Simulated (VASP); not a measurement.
Input:

```
CELL_PARAMETERS angstrom
      0.00000     2.20055     2.16754
      2.16754     0.00000     2.16754
      2.16754     2.20055     0.00000
ATOMIC_POSITIONS crystal
  Al 0.00000 0.00000 0.00000
  N  0.25000 0.25000 0.25000
```

Level of theory: PBE GGA, VASP's PBE PAW potentials (set 64) (plane waves; VASP). Run with 600 eV cut-off, 10×10×10 Γ-centred mesh, Gaussian smearing of 0.050 eV, potentials Al N.

Question: Estimate the energy per atom (σ→0), pressure.

Answer: 
```
Item                            Value
---------------------  --------------
energy per atom (σ→0)  -7.418 eV/atom
pressure                     6.09 GPa
```

The compound is AlN in the zinc blende structure, a metastable form; wurtzite is the usual one. This cell was strained or had an atom moved on purpose.
